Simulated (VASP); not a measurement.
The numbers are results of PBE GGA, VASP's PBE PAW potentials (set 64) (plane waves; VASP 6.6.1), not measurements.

Input for VASP

### POSCAR
```
CdS
1
    0.0000000000     2.8835070000     2.8835070000
    2.8835070000     0.0000000000     2.8835070000
    2.8835070000     2.8835070000     0.0000000000
Cd S
1 1
Direct
  0.0000000000   0.0000000000   0.0000000000
  0.2500000000   0.2500000000   0.2500000000
```

### INCAR
```
! general
SYSTEM   =  CdS
PREC     =  Accurate
ENCUT    =  300
LREAL    =  .FALSE.
LASPH    =  .TRUE.

! electronic loop
EDIFF    =  1E-6
NELM     =  100
ALGO     =  Normal
LMAXMIX  =  4

! smearing
ISMEAR   =  0
SIGMA    =  0.01

! functional
GGA      =  PE

! ions
ISIF     =  2

! output
LWAVE    =  .FALSE.
LCHARG   =  .FALSE.
```

**KPOINTS**
```
Automatic
0
gamma
10 10 10
```

POTCAR, in this order: Cd S (PBE.64 set). Program: vasp_std.

Output of the run:

File OSZICAR:
```
       N       E                     dE             d eps       ncg     rms          rms(c)
DAV:   1     0.745728893300E+02    0.74573E+02   -0.70912E+03  1310   0.813E+02
DAV:   2    -0.392352240708E+01   -0.78496E+02   -0.75916E+02  1482   0.239E+02
DAV:   3    -0.659227834007E+01   -0.26688E+01   -0.26638E+01  1367   0.455E+01
DAV:   4    -0.661064678168E+01   -0.18368E-01   -0.18366E-01  1502   0.371E+00
DAV:   5    -0.661088503854E+01   -0.23826E-03   -0.23826E-03  1352   0.403E-01    0.923E+00
DAV:   6    -0.609142784963E+01    0.51946E+00   -0.10019E+00  1652   0.138E+01    0.712E+00
DAV:   7    -0.606856080738E+01    0.22867E-01   -0.22693E-01  1272   0.371E+00    0.335E+00
DAV:   8    -0.606823088266E+01    0.32992E-03   -0.22036E-02  1312   0.216E+00    0.331E-01
DAV:   9    -0.606803564369E+01    0.19524E-03   -0.28809E-03  1407   0.900E-01    0.809E-02
DAV:  10    -0.606815777641E+01   -0.12213E-03   -0.27054E-04  1312   0.179E-01    0.726E-02
DAV:  11    -0.606822622403E+01   -0.68448E-04   -0.10060E-04  1265   0.111E-01    0.195E-02
DAV:  12    -0.606822002664E+01    0.61974E-05   -0.45126E-05  1461   0.974E-02    0.839E-03
DAV:  13    -0.606822091332E+01   -0.88668E-06   -0.41627E-06  1257   0.191E-02
   1 F= -.60682209E+01 E0= -.60682209E+01  d E =-.208476E-25
```

OUTCAR:
```
------------------------ aborting loop because EDIFF is reached ----------------------------------------
  FORCE on cell =-STRESS in cart. coord.  units (eV):
  Direction    XX          YY          ZZ          XY          YZ          ZX
  --------------------------------------------------------------------------------------
  Total        1.6641807      1.6641807      1.6641807      0.0000000     -0.0000000      0.0000000
  in kB       55.6055374     55.6055374     55.6055374      0.0000000     -0.0000000      0.0000000
  external PRESSURE =      55.6055374 kB  Pullay stress =       0.0000000 kB
  volume of cell :       47.95
      direct lattice vectors                 reciprocal lattice vectors
     0.000000000  2.883507000  2.883507000    -0.173399961  0.173399961  0.173399961
     2.883507000  0.000000000  2.883507000     0.173399961 -0.173399961  0.173399961
     2.883507000  2.883507000  0.000000000     0.173399961  0.173399961 -0.173399961
  FREE ENERGIE OF THE ION-ELECTRON SYSTEM (eV)
  ---------------------------------------------------
  free  energy   TOTEN  =        -6.0682209133 eV

  energy  without entropy=       -6.0682209133  energy(sigma->0) =       -6.06822091
```
(Selected blocks of OUTCAR.)

At this cut-off the stress carries a Pulay error, which pulls relaxed volumes low.

The structure is zinc blende CdS from a computed database, with its cell scaled to a compressed volume, hence most of the positive pressure; how it stands against other phases isn't given here. The cell was not relaxed at this level.
